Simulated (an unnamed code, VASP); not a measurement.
## SnTe: VASP beside the unnamed code

Aim: how closely do two programs agree when they are given the same cell, functional and k mesh? Of the first pair: The structure shown is the start of the unnamed-code relaxation below; VASP solves that cell, so the two are compared at the walk's first step.

Method: plane waves, with VASP 6.6.1 beside it; PBE with D3(BJ), in the unnamed code.

## 1. Set-up

The cell holds 12 atoms: 6 Sn and 6 Te. Its edges and angles: a = 4.550 Å, b = 4.370 Å, c = 57.400 Å, α = 90.0°, β = 90.0°, γ = 90.0°. Vacuum lies along c.

As a file:

```cif
data_structure
_symmetry_space_group_name_H-M 'P 1'
_symmetry_Int_Tables_number 1
_cell_length_a 4.5500
_cell_length_b 4.3700
_cell_length_c 57.4000
_cell_angle_alpha 90.000
_cell_angle_beta 90.000
_cell_angle_gamma 90.000
_cell_volume 1141.31
loop_
_atom_site_label
_atom_site_type_symbol
_atom_site_fract_x
_atom_site_fract_y
_atom_site_fract_z
_atom_site_occupancy
Sn1 Sn 0.09000 0.25000 0.36843 1
Sn2 Sn 0.59000 0.75000 0.42339 1
Sn3 Sn 0.91000 0.75000 0.52748 1
Sn4 Sn 0.41000 0.25000 0.47252 1
Sn5 Sn 0.09000 0.25000 0.57661 1
Sn6 Sn 0.59000 0.75000 0.63157 1
Te7 Te 0.52000 0.75000 0.37384 1
Te8 Te 0.02000 0.25000 0.41797 1
Te9 Te 0.48000 0.25000 0.52207 1
Te10 Te 0.98000 0.75000 0.47793 1
Te11 Te 0.52000 0.75000 0.58203 1
Te12 Te 0.02000 0.25000 0.62616 1
```

## 2. The unnamed code: relaxation, PBE with D3(BJ)

The unnamed code runs on its PAW soft_1 files.

The two programs are compared at the cell with which this relaxation starts, whose forces are those of its first step.

The input, input.yaml:

```yaml
crystal:
  lattice:
    - [4.55, 0.0, 0.0]
    - [0.0, 4.37, 0.0]
    - [0.0, 0.0, 57.4]
  atoms:
    - { symbol: Sn, position: [0.09, 0.25, 0.3684250871] }
    - { symbol: Sn, position: [0.59, 0.75, 0.4233867596] }
    - { symbol: Te, position: [0.52, 0.75, 0.3738379791] }
    - { symbol: Te, position: [0.02, 0.25, 0.4179738676] }
    - { symbol: Sn, position: [0.91, 0.75, 0.5274808362] }
    - { symbol: Sn, position: [0.41, 0.25, 0.4725191638] }
    - { symbol: Te, position: [0.48, 0.25, 0.5220679443] }
    - { symbol: Te, position: [0.98, 0.75, 0.4779320557] }
    - { symbol: Sn, position: [0.09, 0.25, 0.5766132404] }
    - { symbol: Sn, position: [0.59, 0.75, 0.6315749129] }
    - { symbol: Te, position: [0.52, 0.75, 0.5820261324] }
    - { symbol: Te, position: [0.02, 0.25, 0.6261620209] }
  periodic: [true, true, false]
kpoints:
  mp_grid: { grid: [6, 6, 1] }
hamiltonian:
  xc: pbe
  dispersion: d3bj
  pseudopotentials: { kind: paw, paw: { folder: soft_1 } }
scf:
  occupations: { method: fermi_dirac, width: 0.02 }
relax:
  f_tol: 0.01
  max_steps: 100
  cell: {}
```

On the command line:

```console
dft run input.yaml --threads 3 --pin off --max-ram 92160MiB --backend cuda --events-out ev --progress --plain --runs-dir out --devices 1 --max-vram 13GiB
```

Numbers of over 12 decimals in the logs are rounded to 6 here.

What it wrote:

```text
GPUs: using 1 of 1 available (devices: 1).
Engine: dft, x86_64-unknown-linux-gnu
Pseudopotentials: kind: paw
Pseudopotential: Sn, paw, valence charge 14, recommended cutoff 420 eV (normal), soft_1/Sn.paw
Pseudopotential: Te, paw, valence charge 16, recommended cutoff 420 eV (normal), soft_1/Te.paw
Functional definition: PBE
  parameter kappa = 0.804
  parameter beta = 0.066725
  exchange = pbe_x(kappa = kappa, mu = beta*pi^2/3)
  correlation = pbe_c(beta = beta)
device memory: the entry about to start is reckoned to put 7.3 GiB on a device that reports 47.1 GiB free (of which the cap on the GPU budget leaves the run 13.0 GiB)
GPU FFT provider: cuFFT
GPU libraries: cuBLAS 13.8.2, cuFFT 12.4.0, cuSOLVER 12.3.4
Crystal: 12 atoms, lattice volume = 1141.313 Å³
Basis set: ecut = 420 eV, 22451 PW (Γ), exchange–correlation on 64×60×768 points (8 copies of the dense FFT grid, shifted against one another)
Bands: 108, of which v1, the nominal top of the filled ones, is band 90 counted from 1 (89 counted from 0)
Symmetry: 4 space group operations
Space group: Pmn21 (ITA 31), of the structure as read, at distance tolerance 1.0e-4 Å
k-points: 16 of 36 (time reversal used)
Non-local potential: Sn, projectors of the file, l = 0: 2, l = 1: 2, l = 2: 2, l = 3: 1
Non-local potential: Te, projectors of the file, l = 0: 2, l = 1: 2, l = 2: 2, l = 3: 1
PAW form: soft (Blöchl's): semilocal exchange-correlation on the pseudo side does not see the compensation charge
PAW one-centre angular grid: Sn, 590 points (default); XC on 64 Gauss nodes
PAW one-centre angular grid: Te, 590 points (default); XC on 64 Gauss nodes
Initial density: superposition of atomic densities (neutral atoms: chi_scale 0, normalization atom)
Initial wavefunctions: pseudopotential atomic-orbital guess
GPU buffer pool allocated for 368640 grid points (all kernels)
GPU transforms: local potential and band sums: pruned to the plane-wave sphere, on 32×30×384
Functional: x = pbe(κ = 0.804, μ = 0.219515), c = pbe(β = 0.066725)
iter 1 solved again at ethr=9.50e-4 eV; its pass at ethr=3.10e-3 eV (dr2=1.71e0 eV) is discarded
SCF iter   1: F=—  HF=-78033.104688 eV  |F-HF|=—  |Δ(HF+E_count)|=         —  Δρ=9.43e-3  dr2=1.72e0  ethr=9.50e-4  ⟨swp⟩=5.0  Hψ=12727  notcnv=0  defer=3
preconditioner: auto → Resta (q_TF=auto, 2.005 Å⁻¹)  ε∞=2.1  [insulator: Δε(μ)=0.503 eV  Ē_g=8.155 eV  σ=0.020 eV  W_gap=1.00  n_scr=152 (ndim 8)  ℏωp=8.5 eV  f_vac=0.665  D(μ)=0.00/eV (n_scr^D=0)  ε∞_Penn≈2.1  vacuum switching on, ρ_ref=4.8e-3 e/Å³]
SCF iter   2: F=—  HF=-78032.815248 eV  |F-HF|=—  |Δ(HF+E_count)|=   2.89e-1  Δρ=4.84e-3  dr2=5.50e-1  ethr=9.50e-4  ⟨swp⟩=4.4  Hψ=3577  notcnv=0  defer=70
SCF iter   3: F=—  HF=-78032.933820 eV  |F-HF|=—  |Δ(HF+E_count)|=   1.19e-1  Δρ=3.03e-3  dr2=1.94e0  ethr=3.06e-4  ⟨swp⟩=4.6  Hψ=3386  notcnv=0  defer=184  recentre
SCF iter   4: F=—  HF=-78032.791845 eV  |F-HF|=—  |Δ(HF+E_count)|=   1.42e-1  Δρ=1.52e-3  dr2=6.14e-2  ethr=3.06e-4  ⟨swp⟩=4.1  Hψ=2855  notcnv=0  defer=182
SCF iter   5: F=—  HF=-78032.791017 eV  |F-HF|=—  |Δ(HF+E_count)|=   8.28e-4  Δρ=3.71e-4  dr2=2.70e-3  ethr=3.41e-5  ⟨swp⟩=3.4  Hψ=2461  notcnv=0  defer=188
SCF iter   6: F=—  HF=-78032.791503 eV  |F-HF|=—  |Δ(HF+E_count)|=   4.86e-4  Δρ=1.90e-4  dr2=3.83e-4  ethr=1.50e-6  ⟨swp⟩=3.5  Hψ=3283  notcnv=0  defer=188
SCF iter   7: F=—  HF=-78032.791543 eV  |F-HF|=—  |Δ(HF+E_count)|=   3.93e-5  Δρ=7.09e-5  dr2=9.81e-5  ethr=2.13e-7  ⟨swp⟩=3.3  Hψ=3561  notcnv=0  defer=188
SCF iter   8: F=—  HF=-78032.792412 eV  |F-HF|=—  |Δ(HF+E_count)|=   8.70e-4  Δρ=2.31e-5  dr2=6.57e-6  ethr=5.45e-8  ⟨swp⟩=2.8  Hψ=2815  notcnv=0  defer=188
SCF iter   9: F=—  HF=-78032.792415 eV  |F-HF|=—  |Δ(HF+E_count)|=   2.63e-6  Δρ=1.14e-5  dr2=2.73e-6  ethr=3.65e-9  ⟨swp⟩=3.1  Hψ=3436  notcnv=0  defer=188
SCF iter  10: F=-78032.792414 eV  HF=-78032.792414 eV  |F-HF|=4.11e-8  |Δ(HF+E_count)|=   5.77e-7  Δρ=2.63e-6  dr2=9.33e-8  ethr=5.56e-11  ⟨swp⟩=6.8  Hψ=9883  notcnv=0
SCF 1 converged in 10 iterations: F = -78032.792414 eV  dr2 = 9.33e-8
  greatest PAW one-centre occupation: 0.998 electrons in one spin orbital (limit 2), on the Te atom at site 7 (counted from 0), in its partial waves of l = 2
relax step   1: F+E_penalty+E_count = -78032.79241429 eV  Δ(F+E_penalty+E_count) = +0.000e0 eV  max|allowed force component| = 5.192e-1 eV/Å  Δτ_max = 0.0000 Å  P = +5.920 N/m  Ω = 1141.313 Å³  fix = [c, alpha, beta]  reactions: c +0.000 N/m  (10 SCF iters, dr2 threshold 1.00e-7 eV, accepted)
device memory: the entry about to start is reckoned to put 6.7 GiB (of the 7.3 GiB reckoned in all, the device holds 0.6 GiB already) on a device that reports 49.9 GiB free (of which the cap on the GPU budget leaves the run 12.4 GiB)
GPU FFT provider: cuFFT
GPU libraries: cuBLAS 13.8.2, cuFFT 12.4.0, cuSOLVER 12.3.4
Crystal: 12 atoms, lattice volume = 1206.231 Å³
[...]
SCF 10 converged in 8 iterations: F = -78033.130475 eV  dr2 = 8.52e-12
relax step  10: F+E_penalty+E_count = -78033.13047543 eV  Δ(F+E_penalty+E_count) = -2.061e-3 eV  max|allowed force component| = 1.748e-3 eV/Å  Δτ_max = 0.0000 Å  P = +0.003 N/m  Ω = 1201.861 Å³  fix = [c, alpha, beta]  reactions: c +0.000 N/m  stress off target by 8.33e-3 N/m on what of the cell is left free  SCF on the basis re-selected at this cell (its energy is not comparable with the rows above)  (8 SCF iters)
basis re-selected at this cell: Δ(F+E_penalty+E_count) = -2.061e-3 eV, ΔP = -0.005 N/m vs the last step (what re-selecting the basis moved, of the pressure what is left beyond the Pulay correction that the steps carried, after the strain that the cell walked since its last selection, with what the two solves' SCF thresholds leave and, on support functions, any second-order correction that the steps lacked; it is no measure of the basis error at this ecutwfc). The dense FFT grid was sized anew with the basis: this SCF ran on 32×32×384 points, the steps before it on 32×30×384, so part of this shift can come from that change (see relax.cell in the input reference). [rest of the remark cut]
SCF converged after 8 iterations
Free energy (F): -78033.130475 eV
Harris-Foulkes:  -78033.130475 eV  (|F-HF|=1.16e-9)
Internal energy: -78033.130475 eV  (E = F + TS)
E sigma→0 (E₀):  -78033.130475 eV
Fermi energy:    -3.952184 eV
--- Per-component energies (eV) ---
  E_band       = -4529.139648
  E_kinetic    = 2028.310781
  E_local      = -1186665.330494  (includes V_loc(G=0)·N_el)
  E_nonlocal   = 1267.030536
  E_hartree    = 592119.291214
  E_xc         = -1485.964390
  E_vxc        = -1086.530010  (∫ρ·V_xc dr)
  E_paw        = -54239.585606  (= ΣΔE_a)
  E_vpaw       = -4311.206136  (= ΣTr[D̂ρ^β])
  E_aug_tail   = 0.002304  (compensation charges beyond the density's cutoff)
  E_ewald      = 568947.312481
  E_disp       = -4.197300  (pairwise vdW)
  E_smearing   = -0.000000  (= −TS)
  E_closure    = -0.000000  (closes the sum)
  Σ components = -78033.130475   (vs F -78033.130475, Δ=0.00e0)
--- Forces (eV/Å), atoms counted from 1 ---
  atom   1  Sn     0.00109496     0.00000000     0.00079362
  atom   2  Sn    -0.00057423    -0.00000000     0.00017572
  atom   3  Te    -0.00008180     0.00000000     0.00005499
  atom   4  Te    -0.00039003     0.00000000    -0.00174794
  atom   5  Sn     0.00010190    -0.00000000    -0.00015809
  atom   6  Sn     0.00010190    -0.00000000     0.00015809
  atom   7  Te    -0.00015077     0.00000000    -0.00069698
  atom   8  Te    -0.00015077     0.00000000     0.00069698
  atom   9  Sn    -0.00057423    -0.00000000    -0.00017572
  atom  10  Sn     0.00109496     0.00000000    -0.00079362
  atom  11  Te    -0.00039003     0.00000000     0.00174794
  atom  12  Te    -0.00008180     0.00000000    -0.00005499
  max |Σ_I F_I| component: 6.18e-8 eV/Å
--- 2D stress c σ (N/m, compression-positive) ---
       -0.002911       0.000000       0.000000
        0.000000       0.008325       0.000000
        0.000000       0.000000       0.000000
  P = ½ c Tr σ = 0.0027 N/m
--- Band table (eV; the first three rows and the last of 16) ---
  k-point 0: bands = [... 86 lower, -5.6644, -4.9910, -4.7496, -4.7136, -3.5656, -2.6043, -1.8109, -1.7026, ... 14 higher]
  k-point 1: bands = [... 86 lower, -5.4304, -4.9854, -4.8109, -4.8059, -3.4631, -2.5774, -2.0947, -1.9063, ... 14 higher]
  k-point 2: bands = [... 86 lower, -5.1632, -4.8927, -4.6061, -4.5678, -3.4742, -3.3177, -3.0224, -2.9473, ... 14 higher]
  k-point 15: bands = [... 86 lower, -5.7853, -5.7853, -5.6718, -5.6718, -1.9479, -1.9479, -1.8837, -1.8837, ... 14 higher]
  the weakly bound empty levels are not read free of the cell's end (no_gap_told)
--- Relaxed structure (9 steps of the walk, 9 accepted, 1 SCFs on fresh bases) ---
  F+E_penalty+E_count = -78033.13047543 eV   max|allowed force component| = 1.748e-3 eV/Å   (the final SCF, on the basis selected at the relaxed cell)
  cell:  # Å, volume = 1201.8609 Å³
    - [4.651662, 0.0, 0.0]
    - [0.0, 4.501261, 0.0]
    - [0.0, 0.0, 57.4]
  atoms:
    - { symbol: Sn, position: [0.079449, 0.25, 0.368237] }
    - { symbol: Sn, position: [0.579051, 0.75, 0.420330] }
    - { symbol: Te, position: [0.520538, 0.75, 0.369039] }
    - { symbol: Te, position: [0.018613, 0.25, 0.419051] }
    - { symbol: Sn, position: [0.924022, 0.75, 0.527285] }
    - { symbol: Sn, position: [0.424022, 0.25, 0.472715] }
    - { symbol: Te, position: [0.488327, 0.25, 0.523875] }
    - { symbol: Te, position: [0.988327, 0.75, 0.476125] }
    - { symbol: Sn, position: [0.079051, 0.25, 0.579670] }
    - { symbol: Sn, position: [0.579449, 0.75, 0.631763] }
    - { symbol: Te, position: [0.518613, 0.75, 0.580949] }
    - { symbol: Te, position: [0.020538, 0.25, 0.630961] }
```

Elapsed: 44 s, on 1 × NVIDIA H100 80GB HBM3 (shared by up to 6 runs) with 3 threads of AMD EPYC 7R13 (Zen 3), shared host; peak memory 1.2 GiB.

[end of part 1 of 2]

[Lines on the potential files, build, host, timing and source positions are cut from VASP's logs without a mark.]

[Logs are printed without paths, hosts, clocks, repeated set-up lines and the standing remarks that a program may print on its own settings, such as how far it seeks lower states.]

[Hosts, paths, dates, database ids (printed as entryN), source tags and the programs' standing remarks are cut or masked in the printed files.]

[VASP runs that did not converge can be left out without a line of their own.]
